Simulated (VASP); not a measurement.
Method: PBE GGA, VASP's PBE PAW potentials (set 64) (plane waves; VASP).

The input files of a VASP run:

### INCAR
```
SYSTEM = Ag
PREC = Accurate
ENCUT = 400
EDIFF = 1E-6
NELM = 100
ALGO = Normal
LREAL = .FALSE.
LASPH = .TRUE.
ISMEAR = 1
SIGMA = 0.1
GGA = PE
LMAXMIX = 4
LWAVE = .FALSE.
LCHARG = .FALSE.
IBRION = 2
ISIF = 3
NSW = 60
EDIFFG = -0.01
```

### POSCAR
```
Ag
1
    0.0000000000     2.0690453431     2.0690453431
    2.0690453431     0.0000000000     2.0690453431
    2.0690453431     2.0690453431     0.0000000000
Ag
1
Direct
  0.0000000000   0.0000000000   0.0000000000
```

**KPOINTS**
```
K-points
0
Gamma
 14 14 14
```

POTCAR, in this order: Ag (PBE.64 set). Program: vasp_std.

The resulting files:

File OSZICAR:
```
       N       E                     dE             d eps       ncg     rms          rms(c)
DAV:   1     0.358280214951E+02    0.35828E+02   -0.49317E+03  2008   0.874E+02
DAV:   2    -0.269493162322E+01   -0.38523E+02   -0.36577E+02  1924   0.182E+02
DAV:   3    -0.296099302640E+01   -0.26606E+00   -0.26601E+00  2182   0.186E+01
DAV:   4    -0.296154770299E+01   -0.55468E-03   -0.55466E-03  2109   0.806E-01
DAV:   5    -0.296155148055E+01   -0.37776E-05   -0.37780E-05  2198   0.612E-02    0.473E+00
DAV:   6    -0.272631030915E+01    0.23524E+00   -0.11401E+00  1912   0.115E+01    0.312E+00
DAV:   7    -0.271940120106E+01    0.69091E-02   -0.83360E-03  1986   0.982E-01    0.177E+00
DAV:   8    -0.271681233526E+01    0.25889E-02   -0.66575E-04  1941   0.258E-01    0.687E-02
DAV:   9    -0.271682049173E+01   -0.81565E-05   -0.64147E-06  2149   0.234E-02    0.143E-02
DAV:  10    -0.271682748040E+01   -0.69887E-05   -0.38382E-06  2028   0.243E-02    0.638E-03
DAV:  11    -0.271682712133E+01    0.35907E-06   -0.64916E-08   979   0.275E-03
   1 F= -.27168271E+01 E0= -.27165939E+01  d E =-.271683E+01
       N       E                     dE             d eps       ncg     rms          rms(c)
DAV:   1    -0.271849043822E+01   -0.16630E-02   -0.30185E-02  1896   0.212E+00    0.268E-01
DAV:   2    -0.271689314756E+01    0.15973E-02   -0.73688E-03  1893   0.924E-01    0.825E-02
DAV:   3    -0.271685747884E+01    0.35669E-04   -0.63516E-05  1941   0.778E-02    0.550E-02
DAV:   4    -0.271684327606E+01    0.14203E-04   -0.12777E-05  1985   0.311E-02    0.272E-03
DAV:   5    -0.271684331433E+01   -0.38268E-07   -0.18377E-07  1018   0.453E-03
   2 F= -.27168433E+01 E0= -.27166066E+01  d E =-.161930E-04
       N       E                     dE             d eps       ncg     rms          rms(c)
DAV:   1    -0.271701132297E+01   -0.16805E-03   -0.29617E-03  1897   0.664E-01    0.840E-02
DAV:   2    -0.271685104654E+01    0.16028E-03   -0.73552E-04  1893   0.291E-01    0.255E-02
DAV:   3    -0.271684927679E+01    0.17698E-05   -0.57828E-06  1834   0.234E-02    0.169E-02
DAV:   4    -0.271684980974E+01   -0.53295E-06   -0.12602E-06  1967   0.968E-03
   3 F= -.27168498E+01 E0= -.27166140E+01  d E =-.226884E-04
```

**OUTCAR**
```
------------------------ aborting loop because EDIFF is reached ----------------------------------------
  FORCE on cell =-STRESS in cart. coord.  units (eV):
  Direction    XX          YY          ZZ          XY          YZ          ZX
  --------------------------------------------------------------------------------------
  Total       -0.0025403     -0.0025403     -0.0025403     -0.0000000     -0.0000000     -0.0000000
  in kB       -0.2292367     -0.2292367     -0.2292367     -0.0000000     -0.0000000     -0.0000000
  external PRESSURE =      -0.2292367 kB  Pullay stress =       0.0000000 kB
  volume of cell :       17.75
      direct lattice vectors                 reciprocal lattice vectors
    -0.000000000  2.070575925  2.070575925    -0.241478708  0.241478708  0.241478708
     2.070575925 -0.000000000  2.070575925     0.241478708 -0.241478708  0.241478708
     2.070575925  2.070575925  0.000000000     0.241478708  0.241478708 -0.241478708
 POSITION                                       TOTAL-FORCE (eV/Angst)
 -----------------------------------------------------------------------------------
      0.00000      0.00000      0.00000         0.000000     -0.000000      0.000000
 -----------------------------------------------------------------------------------
    total drift:                               -0.000000     -0.000000      0.000000
  FREE ENERGIE OF THE ION-ELECTRON SYSTEM (eV)
  ---------------------------------------------------
  free  energy   TOTEN  =        -2.7168498097 eV

  energy  without entropy=       -2.7161423583  energy(sigma->0) =       -2.71661399

 reached required accuracy - stopping structural energy minimisation
```
(Selected blocks of OUTCAR.)

**CONTCAR**
```
Ag
   1.00000000000000
    -0.0000000000000000    2.0705759251412323    2.0705759251412323
     2.0705759251412323   -0.0000000000000000    2.0705759251412323
     2.0705759251412323    2.0705759251412323    0.0000000000000000
  Ag
     1
Direct
     0.0000000000000000    0.0000000000000000    0.0000000000000000
```

File OUTCAR:
```
 val. band max:        7.6124753237   @ k =   0.4286   0.3571   0.0000

 cond. band min:       7.8493351951   @ k =   0.5000   0.0714   0.0000


 Fermi energy:         7.8351635619

 k-point     1 :       0.0000    0.0000    0.0000
  band No.  band energies     occupation
      1       0.4051      2.00000
      2       3.2167      2.00000
      3       3.2167      2.00000
      4       3.2167      2.00000
      5       4.1787      2.00000
      6       4.1787      2.00000
      7      23.8125      0.00000
      8      27.1507      0.00000
      9      27.1507      0.00000

 k-point     2 :       0.0714    0.0000    0.0000
  band No.  band energies     occupation
      1       0.5591      2.00000
      2       3.1838      2.00000
      3       3.2576      2.00000
      4       3.2576      2.00000
      5       4.1637      2.00000
      6       4.1637      2.00000
      7      23.8000      0.00000
      8      25.8937      0.00000
      9      27.1929      0.00000

 k-point     3 :       0.1429    0.0000    0.0000
  band No.  band energies     occupation
      1       0.9899      2.00000
      2       3.1272      2.00000
      3       3.3518      2.00000
      4       3.3518      2.00000
      5       4.1475      2.00000
      6       4.1475      2.00000
      7      22.6657      0.00000
      8      24.7029      0.00000
      9      27.2600      0.00000

 k-point     4 :       0.2143    0.0000    0.0000
  band No.  band energies     occupation
      1       1.5400      2.00000
      2       3.2306      2.00000
      3       3.4118      2.00000
      4       3.4118      2.00000
      5       4.2130      2.00000
      6       4.2130      2.00000
      7      20.0857      0.00000
      8      24.5197      0.00000
      9      27.1773      0.00000

 k-point     5 :       0.2857    0.0000    0.0000
  band No.  band energies     occupation
      1       1.8324      2.00000
      2       3.3761      2.00000
      3       3.3761      2.00000
...
```

The compound is Ag in the fcc structure. This run relaxes it. Symmetry was kept, so distortions that lower it aren't found. The start is the result of an earlier pass.
